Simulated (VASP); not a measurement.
# Zn2SeS (P3m1) in VASP: single point with r2SCAN

Aim: the single point of Zn2SeS with r2SCAN.

All numbers are computed with VASP 6.6.1; they aren't measurements. Logs are shortened: lines on timing, memory, paths and dates and some standing lists are left out, and cuts for length are marked.

## Step 1: The cell of the first run

Symmetry: P3m1, No. 156, trigonal system. Conventional cell: a = 3.903 Å, b = 3.903 Å, c = 6.411 Å, α = 90.00°, β = 90.00°, γ = 120.00°. Within 3.1 Å of S (site symmetry 3m) lie 4 Zn at 2.33 to 2.37 Å. Within 3.2 Å of Se (site symmetry 3m) lie 4 Zn at 2.42 to 2.46 Å. Within 3.1 Å of Zn (site symmetry 3m) lie 1 S at 2.33 Å and 3 Se at 2.42 Å. Within 3.1 Å of Zn (site symmetry 3m) lie 3 S at 2.37 Å and 1 Se at 2.46 Å.

## Step 2: Single point, r2SCAN

Contents of POSCAR:

```
Zn2SeS
1.0
    3.9030168685      0.0000000000      0.0000000000
   -1.9515084342      3.3801117595      0.0000000000
    0.0000000000      0.0000000000      6.4109016871
S Se Zn
1 1 2
Direct
    0.6666666667      0.3333333333      0.0009316471
    0.3333333333      0.6666666667      0.4978310184
    0.6666666667      0.3333333333      0.6368359438
    0.3333333333      0.6666666667      0.1144013907
```

Contents of INCAR.step1:

```
SYSTEM = Zn2SeS
PREC     = Accurate       ! precision mode
ENCUT    = 550            ! plane-wave cutoff, eV
ISMEAR   = 0              ! smearing method
SIGMA    = 0.01           ! smearing width, eV
LREAL    = .False.        ! projectors in reciprocal space
LASPH    = .True.         ! aspherical terms in the spheres
NELM     = 120            ! most SCF steps
NBANDS   = 26             ! bands
GGA      = PE             ! functional
ALGO     = Normal         ! electronic algorithm
EDIFF    = 1E-5           ! SCF threshold, eV
LWAVE    = .True.         ! write WAVECAR
LCHARG   = .False.        ! write CHGCAR
GGA_COMPAT= .False.
```

Contents of INCAR.step2:

```
SYSTEM = Zn2SeS
PREC     = Accurate       ! precision mode
ENCUT    = 550            ! plane-wave cutoff, eV
EDIFF    = 1E-6           ! SCF threshold, eV
ISMEAR   = 0              ! smearing method
SIGMA    = 0.01           ! smearing width, eV
LREAL    = .False.        ! projectors in reciprocal space
LASPH    = .True.         ! aspherical terms in the spheres
NELM     = 120            ! most SCF steps
ALGO     = Normal         ! electronic algorithm
ISIF     = 2              ! what is computed and relaxed
LWAVE    = .False.        ! write WAVECAR
LCHARG   = .False.        ! write CHGCAR
METAGGA  = R2SCAN         ! meta-GGA
LMIXTAU  = .True.       
NBANDS   = 26             ! bands
ISTART   = 1            
GGA_COMPAT= .False.
```

Contents of KPOINTS:

```
regular mesh
0
Gamma
  6 6 4
  0 0 0
```

Potentials or basis: VASP PAW PBE potentials, release 64 (S, Se, Zn).

On the command line:

```sh
> cat potpaw_PBE.64/S/POTCAR potpaw_PBE.64/Se/POTCAR potpaw_PBE.64/Zn/POTCAR > POTCAR
> cp INCAR.step1 INCAR
> mpirun -np 1 vasp_std > vasp.out
> cp INCAR.step2 INCAR
> mpirun -np 1 vasp_std > vasp.out
```

OUTCAR:

```text
SYSTEM = Zn2SeS
   PREC = Accurate
   ENCUT = 550
   EDIFF = 1E-6
   ISMEAR = 0
   LREAL = .False.
   LASPH = .True.
   NELM = 120
   ISIF = 2
   METAGGA = R2SCAN
   ISTART = 1

 ion  position               nearest neighbor table
   1  0.667  0.333  0.001-   3 2.33   4 2.37   4 2.37   4 2.37
   2  0.333  0.667  0.498-   3 2.42   3 2.42   3 2.42   4 2.46
   3  0.667  0.333  0.637-   1 2.33   2 2.42   2 2.42   2 2.42
   4  0.333  0.667  0.114-   1 2.37   1 2.37   1 2.37   2 2.46

  LATTYP: Found a hexagonal cell.
 ALAT       =     3.9030168685
 C/A-ratio  =     1.6425503407

  Lattice vectors:

 A1 = (   3.9030168685,   0.0000000000,   0.0000000000)
 A2 = (  -1.9515084342,   3.3801117595,   0.0000000000)
 A3 = (   0.0000000000,   0.0000000000,   6.4109016871)

Analysis of symmetry for initial positions (statically):
=====================================================================
 Subroutine PRICEL returns:
 Original cell was already a primitive cell.

 Routine SETGRP: Setting up the symmetry group for a
 hexagonal supercell.

 Subroutine GETGRP returns: Found  6 space group operations
 (whereof  6 operations were pure point group operations)
 out of a pool of 24 trial point group operations.

The static configuration has the point symmetry C_3v.

Analysis of symmetry for dynamics (positions and initial velocities):
=====================================================================
 Subroutine PRICEL returns:
 Original cell was already a primitive cell.

 Routine SETGRP: Setting up the symmetry group for a
 hexagonal supercell.

 Subroutine GETGRP returns: Found  6 space group operations
 (whereof  6 operations were pure point group operations)
 out of a pool of 24 trial point group operations.

The dynamic configuration has the point symmetry C_3v.

 Subroutine INISYM returns: Found  6 space group operations
 (whereof  6 operations are pure point group operations),
 and found     1 'primitive' translations

----------------------------------------------------------------------------------------

                                     Primitive cell

  volume of cell :      84.5767

  direct lattice vectors                    reciprocal lattice vectors
     3.903016868  0.000000000  0.000000000     0.256212062  0.147924103  0.000000000
    -1.951508434  3.380111760  0.000000000     0.000000000  0.295848206  0.000000000
     0.000000000  0.000000000  6.410901687     0.000000000  0.000000000  0.155984298

  length of vectors
     3.903016868  3.903016868  6.410901687     0.295848206  0.295848206  0.155984298

  position of ions in fractional coordinates (direct lattice)
     0.666666667  0.333333333  0.000931647
     0.333333333  0.666666667  0.497831018
     0.666666667  0.333333333  0.636835944
     0.333333333  0.666666667  0.114401391

  ion indices of the primitive-cell ions
   primitive index   ion index
                 1           1
                 2           2
                 3           3
                 4           4

----------------------------------------------------------------------------------------

 KPOINTS: regular mesh

Automatic generation of k-mesh.
 Grid dimensions read from file:
 generate k-points for:    6    6    4

 Generating k-lattice:

  Cartesian coordinates                     Fractional coordinates (reciprocal lattice)
     0.042702010  0.024654017  0.000000000     0.166666667  0.000000000  0.000000000
     0.000000000  0.049308034  0.000000000     0.000000000  0.166666667  0.000000000
     0.000000000  0.000000000  0.038996075     0.000000000  0.000000000  0.250000000

  Length of vectors
     0.049308034  0.049308034  0.038996075

  Shift w.r.t. Gamma in fractional coordinates (k-lattice)
     0.000000000  0.000000000  0.000000000

 Subroutine IBZKPT returns following result:
 ===========================================

 Found     24 irreducible k-points:

 Following reciprocal coordinates:
            Coordinates               Weight
  0.000000  0.000000  0.000000      1.000000
  0.166667  0.000000  0.000000      6.000000
  0.333333  0.000000  0.000000      6.000000
  0.500000  0.000000  0.000000      3.000000
  0.166667  0.166667  0.000000      6.000000
  0.333333  0.166667  0.000000     12.000000
[... 16 lines left out ...]
  0.333333  0.166667  0.500000     12.000000
  0.333333  0.333333  0.500000      2.000000
   k-points           NKPTS =     24   k-points in BZ     NKDIM =     24   number of bands    NBANDS=     26
   number of dos      NEDOS =    301   number of ions     NIONS =      4
   total plane-waves  NPLWV =  45000
   dimension x,y,z NGX =    30 NGY =   30 NGZ =   50
   dimension x,y,z NGXF=    60 NGYF=   60 NGZF=  100
   ions per type =               1   1   2
   NGX,Y,Z   is equivalent  to a cutoff of  12.78, 12.78, 12.97 a.u.
   NGXF,Y,Z  is equivalent  to a cutoff of  25.56, 25.56, 25.93 a.u.
 SYSTEM =  Zn2SeS
   PREC   = accura    normal or accurate (medium, high low for compatibility)
   ISTART =      1    job   : 0-new  1-cont  2-samecut
   ICHARG =      0    charge: 1-file 2-atom 10-const
   ISPIN  =      1    spin polarized calculation?
   LNONCOLLINEAR =      F non collinear calculations
   LSORBIT =      F    spin-orbit coupling
   LASPH  =      T    aspherical Exc in radial PAW
   ENCUT  =  550.0 eV  40.42 Ry    6.36 a.u.   7.46  7.46 12.26*2*pi/ulx,y,z
   NELM   =    120;   NELMIN=  2; NELMDL=  0     # of ELM steps
   EDIFF  = 0.1E-05   stopping-criterion for ELM
   LREAL  =      F    real-space projection
   EDIFFG = 0.1E-04   stopping-criterion for IOM
   NSW    =      0    number of steps for IOM
   IBRION =     -1    ionic relax: 0-MD 1-quasi-New 2-CG
   NFREE  =      0    steps in history (QN), initial steepest desc. (CG)
   ISIF   =      2    stress and relaxation
   ISYM   =      2    0-nonsym 1-usesym 2-fastsym
   POTIM  = 0.5000    time-step for ionic-motion
   TEBEG  =    0.0;   TEEND  =   0.0 temperature during run
   PSTRESS=    0.0 pullay stress
   NELECT =      36.0000    total number of electrons
   NUPDOWN=      -1.0000    fix difference up-down
   EMIN   =  10.00;   EMAX   =-10.00  energy-range for DOS
   EFERMI =   0.00;   METHOD = LEGACY
   ISMEAR =     0;   SIGMA  =   0.01  broadening in eV -4-tet -1-fermi 0-gaus
   EFERMI_NEDOS =   21; number of points for ismear=-14 and -15
   IALGO  =     38    algorithm
   IMIX   =      4    mixing-type and parameters
     AMIX     =   0.40;   BMIX     =  1.00
     AMIX_MAG =   1.60;   BMIX_MAG =  1.00
  volume/ion in A,a.u.               =      21.14       142.69
  Fermi-wavevector in a.u.,A,eV,Ry     =   1.231475  2.327150 20.633639  1.516530
  Thomas-Fermi vector in A             =   2.366283
   LORBIT       =      0    0 simple, 1 ext, 2 COOP (PROOUT), +10 PAW based schemes
   METAGGA = R2SCAN    functional components
   LHFCALC =     F    Hartree Fock is set to
   AEXX    =    0.0000 exact exchange contribution
   IVDW    =     0    specifies the selected vdW correction
   LEPSILON=     F    determine dielectric tensor
   LRPA    =     F    only Hartree local field effects (RPA)
 non-spin polarized calculation
 Gauss-broadening in eV      SIGMA  =   0.01
  energy-cutoff  :      550.00
  volume of cell :       84.58
 maximum number of plane-waves:      2539
 NGX is ok and might be reduce to    30
   NGX = 15   NGY = 15   NGZ = 25

 number of electron      35.9999993 magnetization

 Free energy of the ion-electron system (eV)
  ---------------------------------------------------
  ext. energy  EPLUGINS =         0.00000000
  ---------------------------------------------------
  free energy    TOTEN  =       -43.70738493 eV

  energy without entropy =      -43.70738493  energy(sigma->0) =      -43.70738493

 E-fermi :   1.8605     XC(G=0): -10.1071

 val. band max:        1.7699272687   @ k =   0.0000   0.0000   0.0000
 cond. band min:       3.8584516599   @ k =   0.0000   0.0000   0.0000
 fundamental gap:      2.0885243913
 Fermi energy:         1.8604936558

 k-point     1 :       0.0000    0.0000    0.0000
  band No.  band energies     occupation
      1     -12.1401      2.00000
      2     -11.2483      2.00000
      3      -5.0773      2.00000
      4      -5.0773      2.00000
      5      -5.0320      2.00000
      6      -4.8627      2.00000
[... 18 lines left out ...]
     25       9.5738      0.00000
     26      11.3687      0.00000

 k-point     2 :       0.1667    0.0000    0.0000
  band No.  band energies     occupation
      1     -11.9664      2.00000
      2     -11.1514      2.00000
      3      -5.0724      2.00000
      4      -5.0372      2.00000
      5      -4.9958      2.00000
      6      -4.8515      2.00000
[... 18 lines left out ...]
     25      10.1719      0.00000
     26      10.3782      0.00000

 k-point     3 :       0.3333    0.0000    0.0000
  band No.  band energies     occupation
      1     -11.5553      2.00000
      2     -10.9737      2.00000
      3      -5.0332      2.00000
      4      -4.9668      2.00000
      5      -4.9108      2.00000
      6      -4.7841      2.00000
[... 18 lines left out ...]
     25      10.5995      0.00000
     26      11.8789      0.00000

 k-point     4 :       0.5000    0.0000    0.0000
  band No.  band energies     occupation
      1     -11.2839      2.00000
      2     -10.9220      2.00000
      3      -5.0075      2.00000
      4      -4.9404      2.00000
      5      -4.7849      2.00000
      6      -4.7602      2.00000
[... 18 lines left out ...]
     25      10.9831      0.00000
     26      13.2118      0.00000
[... 496 lines left out ...]
      1     -11.4324      2.00000
      2     -11.2773      2.00000
      3      -5.0136      2.00000
      4      -5.0023      2.00000
      5      -4.9403      2.00000
      6      -4.8980      2.00000
[... 18 lines left out ...]
     25      10.1785      0.00000
     26      10.3634      0.00000

 k-point    23 :       0.3333    0.1667    0.5000
  band No.  band energies     occupation
      1     -11.1958      2.00000
      2     -11.0036      2.00000
      3      -4.9893      2.00000
      4      -4.9096      2.00000
      5      -4.8923      2.00000
      6      -4.8003      2.00000
[... 18 lines left out ...]
     25      10.7351      0.00000
     26      11.4455      0.00000

 k-point    24 :       0.3333    0.3333    0.5000
  band No.  band energies     occupation
      1     -11.1150      2.00000
      2     -10.9091      2.00000
      3      -4.9195      2.00000
      4      -4.9072      2.00000
      5      -4.8830      2.00000
      6      -4.7869      2.00000
[... 18 lines left out ...]
     25      11.4038      0.00000
     26      11.8454      0.00000

------------------------ aborting loop because EDIFF is reached ----------------------------------------

  FORCE on cell =-STRESS in cart. coord.  units (eV):
  Direction    XX          YY          ZZ          XY          YZ          ZX
  --------------------------------------------------------------------------------------
  -------------------------------------------------------------------------------------
  Total        0.0170983      0.0170983      0.0400552      0.0000000      0.0000000     -0.0000000
  in kB        0.3239017      0.3239017      0.7587856      0.0000000      0.0000000     -0.0000000
  external PRESSURE =       0.4688630 kB  Pullay stress =       0.0000000 kB

 VOLUME and BASIS-vectors are now :
 -----------------------------------------------------------------------------
  energy-cutoff  :      550.00
  volume of cell :       84.58
      direct lattice vectors                 reciprocal lattice vectors
     3.903016868  0.000000000  0.000000000     0.256212062  0.147924103  0.000000000
    -1.951508434  3.380111760  0.000000000     0.000000000  0.295848206  0.000000000
     0.000000000  0.000000000  6.410901687     0.000000000  0.000000000  0.155984298

 POSITION                                       TOTAL-FORCE (eV/Angst)
 -----------------------------------------------------------------------------------
      1.95151      1.12670      0.00597         0.000000     -0.000000      0.002639
     -0.00000      2.25341      3.19155         0.000000      0.000000      0.001690
      1.95151      1.12670      4.08269        -0.000000     -0.000000      0.013278
     -0.00000      2.25341      0.73342        -0.000000      0.000000     -0.017607
 -----------------------------------------------------------------------------------
    total drift:                               -0.000000     -0.000000     -0.020420

  FREE ENERGIE OF THE ION-ELECTRON SYSTEM (eV)
  ---------------------------------------------------
  free  energy   TOTEN  =       -43.7073849317 eV

  energy  without entropy=      -43.7073849317  energy(sigma->0) =      -43.70738493
```

It took 6.9 min on 1 thread of Intel Xeon 8481C, shared host; peak memory 0.25 GiB.

Results:

```
Free energy            : -43.7074 eV
Pressure               : 0.0 GPa
Largest force          : 0.018 eV/Å
Band gap on the k mesh : 2.09 eV
```

Forces in eV/Å, atoms in the order of the input:
```
S    0.000  0.000  0.003
Se   0.000  0.000  0.002
Zn   0.000  0.000  0.013
Zn   0.000  0.000 -0.018
```

Caveat: the PAW data sets were made with another functional, which shifts forces and pressure a little.
